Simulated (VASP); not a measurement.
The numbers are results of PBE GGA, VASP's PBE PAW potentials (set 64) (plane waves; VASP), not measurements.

Input for VASP

### INCAR
```
SYSTEM = HgS
PREC = Accurate
ENCUT = 480
EDIFF = 1E-7
NELM = 100
ALGO = Normal
LREAL = .FALSE.
LASPH = .TRUE.
ISMEAR = 1
SIGMA = 0.1
GGA = PE
LMAXMIX = 6
LWAVE = .FALSE.
LCHARG = .FALSE.
ISIF = 3
IBRION = 2
NSW = 40
EDIFFG = -0.01
PSTRESS = 10
```

**KPOINTS**
```
Automatic mesh
0
Gamma
10 10 10
0 0 0
```

### POSCAR
```
HgS
1.0
  0.0000000000   2.9997769837   2.9997769837
  2.9997769837   0.0000000000   2.9997769837
  2.9997769837   2.9997769837   0.0000000000
Hg S
1 1
Cartesian
  5.9995539674   5.9995539674   5.9995539674
  1.4998884918   1.4998884918   1.4998884918
```

POTCAR, in this order: Hg S (PBE.64 set). Program: vasp_std.

Q: What will the output report for the number of irreducible k-points (NKPTS), number of bands (NBANDS), largest plane-wave count, number of space-group operations, FFT grid (NGX, NGY, NGZ)?

A: 
- number of irreducible k-points (NKPTS) = 47
- number of bands (NBANDS) = 13
- largest plane-wave count = 1308
- number of space-group operations = 24
- FFT grid (NGX, NGY, NGZ) = 30 × 30 × 30

The compound is HgS in the zinc blende structure, metacinnabar; cinnabar is the stable form. This run relaxes it under an external pressure of 1 GPa. Symmetry was kept, so distortions that lower it aren't found.
